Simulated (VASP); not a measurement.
VASP runs on BN (zinc blende) share one base input (PBE GGA, plane waves, VASP's PBE PAW potentials (set 64)) and change the settings named in each case.

INCAR:
```
# general
SYSTEM = BN
PREC   = Accurate
ENCUT  = 520
LREAL  = F
LASPH  = T

# electronic loop
EDIFF  = 1E-6
NELM   = 100
ALGO   = Normal

# smearing
ISMEAR = 0
SIGMA  = 0.05

# functional
GGA    = PE

# ions
ISIF   = 2

# output
LWAVE  = F
LCHARG = F
```

### KPOINTS
```
K-points
0
gamma
 11 11 11
0 0 0
```

POSCAR:
```
BN
2.5561910
  0.0000000000   0.7071067851   0.7071067851
  0.7071067851   0.0000000000   0.7071067851
  0.7071067851   0.7071067851   0.0000000000
B N
1 1
Cart
  0.0000000000   0.0000000000   0.0000000000
  0.3535533925   0.3535533925   0.3535533925
```

POTCAR, in this order: B N (PBE.64 set). Program: vasp_std.

| change | pressure (GPa) | electronic steps |
|---|---|---|
| base run | 3.30 | 12 |
| AMIX = 1.0, BMIX = 1.0, IMIX = 4 | 3.30 | 12 |
| AMIX = 0.2, BMIX = 0.0001, IMIX = 4 | 3.29 | 13 |
| AMIX = 0.1, BMIX = 0.0001, IMIX = 4 | 3.29 | 14 |
| AMIX = 1.0, BMIX = 0.0001, IMIX = 4 | 3.30 | 12 |
| AMIX = 0.1, BMIX = 0.0001, IMIX = 1 | 3.64 | 41 |

Left out are runs that ran out of time, are held back, or changed the cell or the kind of run, fixed moments of cells without a moment, rows past the twelfth, gaps on odd meshes, pressures of charged cells and columns that move by less than the noise.

The compound is BN in the zinc blende structure. The cell was not relaxed at this level. Mixing settings don't change the converged ground state. The 3.64 GPa with IMIX = 1 is an artefact of slow mixing: the energy change per step fell below EDIFF before the density, and with it the pressure, had converged.
